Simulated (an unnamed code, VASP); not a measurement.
# Cross-check of Ca2AlP3O11 (aluminophosphate glass) between VASP and the unnamed code, part 2 of 2

Aim: how closely do two programs agree when they are given the same cell, functional and k mesh? Of the first pair: The structure shown is the start of the unnamed-code relaxation below; VASP solves that cell, so the two are compared at the walk's first step.

VASP 6.6.1 and the unnamed code.

So far. Step 3 (VASP: single point, PBE, start cell, pair 1): The run ends at a pressure of 4.32 GPa, with forces up to 4.7 eV/Å.

### 5. The unnamed code: relaxation, PBE

This run makes the geometry at which the two programs are then compared. The cell compared in this pair holds 472.14 Å³, against 436.99 Å³ for the pair before.

The structure compared here is the end of the unnamed-code relaxation.

This is the run of step 2 again, met here at its other cell.

### 6. VASP: single point, PBE, relaxed cell, pair 2

The same cell, functional, mesh and smearing now go to VASP, with its own data sets.

Input file INCAR:

```
SYSTEM = Ca2AlP3O11
PREC = Accurate
ENCUT = 600
EDIFF = 1E-06
NELM = 120
ISMEAR = -1
SIGMA = 0.05
LREAL = Auto
ALGO = Normal
GGA = PE
NBANDS = 128
LORBIT = 11
LWAVE = .FALSE.
LCHARG = .FALSE.
ISIF = 2
LASPH = .TRUE.
GGA_COMPAT = .FALSE.
EFERMI = MIDGAP
KPAR = 4
```

Input file POSCAR:

```
Ca2AlP3O11
1.0
    7.6065172036      0.0421484786     -0.2396853474
    0.0421484786      7.9438021345      0.5475946393
   -0.2396853474      0.5475946393      7.8593980017
P Al Ca O
6 2 4 22
Direct
    0.7092504044      0.2338400658      0.8491804514
    0.3449430982      0.7579817429      0.9182495320
    0.9796832266      0.0797022759      0.4897805792
    0.5369501407      0.7019202635      0.5900390990
    0.3933009862      0.3705285317      0.9968978159
    0.8821639926      0.6147556543      0.1381281325
    0.0704293397      0.3764465890      0.7156467384
    0.9434548204      0.7306449392      0.7404263055
    0.6012491008      0.3495811777      0.4040705993
    0.0275083156      0.1998924363      0.1311290149
    0.6613211545      0.8992372640      0.2256777890
    0.1910119870      0.7268985277      0.3867171898
    0.3498029118      0.5616616753      0.0108378317
    0.7338654131      0.6682474525      0.6171260703
    0.9208149987      0.9440206261      0.6303458482
    0.1229548381      0.0162893393      0.3827392212
    0.7032493779      0.5691612907      0.2165984759
    0.0225820391      0.4723523569      0.1870603879
    0.0700039795      0.5884483114      0.6355515538
    0.4778021374      0.7574796245      0.7718504321
    0.4361243393      0.5456563019      0.5441883209
    0.1598477526      0.8046533559      0.8507397657
    0.8206562479      0.1419577137      0.3590577282
    0.9436349627      0.7788185046      0.2123232592
    0.4812382530      0.8515796577      0.4527099557
    0.2413172495      0.3044295831      0.8846344202
    0.4055183826      0.2725654471      0.1750929568
    0.4137014302      0.8571654148      0.0559452732
    0.8896946634      0.3275143606      0.8492043373
    0.8512087869      0.6627108946      0.9403931781
    0.6395100800      0.2009747566      0.6757299157
    0.7345105575      0.0939875348      0.0003432493
    0.0554293386      0.2360123425      0.5666393520
    0.5720426935      0.3768449873      0.9062522197
```

Input file KPOINTS:

```
Automatic mesh
0
Gamma
2 2 2
0 0 0
```

PAW data sets: P, Al, Ca_sv and O (PBE family, release 64).

On the command line:

```console
$ mpirun -np 4 vasp_std
```

The program printed:

```text
[... set-up lines as in an earlier step ...]
 entering main loop
       N       E                     dE             d eps       ncg     rms          rms(c)
DAV:   1     0.200349643145E+04    0.20035E+04   -0.11678E+05  2056   0.173E+03
DAV:   2    -0.914073345568E+02   -0.20949E+04   -0.20295E+04  2576   0.426E+02
DAV:   3    -0.271629434463E+03   -0.18022E+03   -0.17925E+03  2472   0.134E+02
DAV:   4    -0.278800352871E+03   -0.71709E+01   -0.71527E+01  2928   0.229E+01
[...]
DAV:  15    -0.245722883030E+03    0.22000E-05   -0.10886E-04  2544   0.356E-02    0.268E-02
DAV:  16    -0.245722882884E+03    0.14628E-06   -0.28846E-05  2320   0.186E-02    0.743E-03
DAV:  17    -0.245722883565E+03   -0.68084E-06   -0.81006E-06  2600   0.953E-03
   1 F= -.24572288E+03 E0= -.24572288E+03  d E =-.551882E-20
```

OUTCAR, selected parts (step 6):

```text
  Total       -1.6373637     -1.4552301     -1.5133051     -0.1658853      0.2135260     -0.0998616
  in kB       -5.5562994     -4.9382396     -5.1353139     -0.5629222      0.7245881     -0.3388747
  external PRESSURE =      -5.2099510 kB  Pullay stress =       0.0000000 kB

 POSITION                                       TOTAL-FORCE (eV/Angst)
 -----------------------------------------------------------------------------------
      5.20125      2.35248      6.63210         0.044787      0.029189     -0.003096
      2.43567      6.53862      7.54928        -0.005147      0.002979      0.029308
      7.33794      0.94263      3.65821         0.001570      0.021097      0.038210
      3.97248      5.92165      4.89302         0.021076      0.041374      0.048131
      2.76833      3.50588      7.94365        -0.004938      0.038610      0.019675
      6.70300      4.99632      1.21080        -0.019437      0.008211     -0.045021
      0.38006      3.38527      5.81381         0.009393     -0.028409      0.000510
      7.02973      6.24932      5.99327        -0.016794      0.029467      0.001826
      4.49130      3.02361      3.22307        -0.018319     -0.019996     -0.002984
      0.18624      1.66087      1.13346         0.028013     -0.026871     -0.021363
      5.01416      7.29482      2.10760        -0.005855      0.026292      0.012703
      1.39088      5.99415      3.39163         0.023322     -0.013546     -0.008746
      2.68186      4.48241      0.30890         0.053079     -0.007935     -0.100366
      5.46241      5.67729      5.04027        -0.071481      0.010109      0.006813
[...]
-----------------------------------------------------------------------------------
    total drift:                                0.001306      0.008813      0.000579

  FREE ENERGIE OF THE ION-ELECTRON SYSTEM (eV)
  ---------------------------------------------------
  free  energy   TOTEN  =      -245.7228835647 eV

  energy  without entropy=     -245.7228835647  energy(sigma->0) =     -245.72288356

[... 1 part as in an earlier step ...]

[... 2 further parts left out ...]
[key lines of the parts left out:]
E-fermi :   3.6304
```

The run ends at a pressure of -0.52 GPa, with forces up to 0.11 eV/Å.

### 7. Side by side

What differs besides the data sets and the points named for the pairs above, as far as they apply: the cutoff is 420 eV in the unnamed code and 600 eV in VASP (PREC = Accurate, projectors in real space); the unnamed code's pressure holds a Pulay correction, VASP's none. Total energies have different zeros and are not compared.

Both answers:

```csv
quantity,unnamed code,VASP,difference
pressure (GPa),0.05,-0.52,+0.57
gap on the k mesh (eV),4.622,4.609,+0.013
```

Forces on 7 of the 34 atoms, those with the largest forces and the largest differences (eV/Å; atoms numbered as in POSCAR):

```csv
atom,"unnamed code x, y, z","VASP x, y, z"
O13,"0.017, -0.002, -0.005","0.053, -0.008, -0.100"
O15,"-0.007, -0.005, 0.001","0.041, 0.042, -0.069"
O29,"-0.015, 0.008, 0.003","-0.088, -0.033, -0.024"
O31,"-0.005, 0.003, 0.002","0.021, 0.018, 0.096"
O32,"-0.005, -0.005, 0.008","-0.021, 0.063, -0.062"
O33,"0.015, -0.010, 0.017","-0.040, -0.093, -0.004"
O34,"-0.016, 0.002, 0.009","-0.044, -0.078, 0.023"
```

The forces differ by 41 meV/Å r.m.s., where the r.m.s. force is 0.008 eV/Å in the unnamed code and 0.041 eV/Å in VASP: the atoms lie near their places of rest in the unnamed code, so a percentage would say little (all taken over all components). A gap on the mesh is an upper bound, since the band edges may lie between its points.

### 8. Outcome

```json
{
  "r.m.s. force difference (single point, PBE, start cell, pair 1)": "4.1 % of the r.m.s. force",
  "r.m.s. force difference (single point, PBE, relaxed cell, pair 2)": "41 meV/Å",
  "difference in pressure (single point, PBE, relaxed cell, pair 2)": "0.57 GPa"
}
```

In words: The r.m.s. force difference is 41 meV/Å (single point, PBE, relaxed cell, pair 2), beyond the 12 meV/Å picked in this series as the mark of a large difference. What causes the difference of the single point, PBE, start cell, pair 1 pair stays open here. What causes the difference of the single point, PBE, relaxed cell, pair 2 pair stays open here. Such differences can come from data sets, numerical settings and the points named under the comparisons, not from the functional's error against experiment.

[Lines on the potential files, build, host, timing and source positions are cut from VASP's logs without a mark.]

[Logs are printed without paths, hosts, clocks, repeated set-up lines and the standing remarks that a program may print on its own settings, such as how far it seeks lower states.]

[Hosts, paths, dates, database ids (printed as entryN), source tags and the programs' standing remarks are cut or masked in the printed files.]

[VASP runs that did not converge can be left out without a line of their own.]
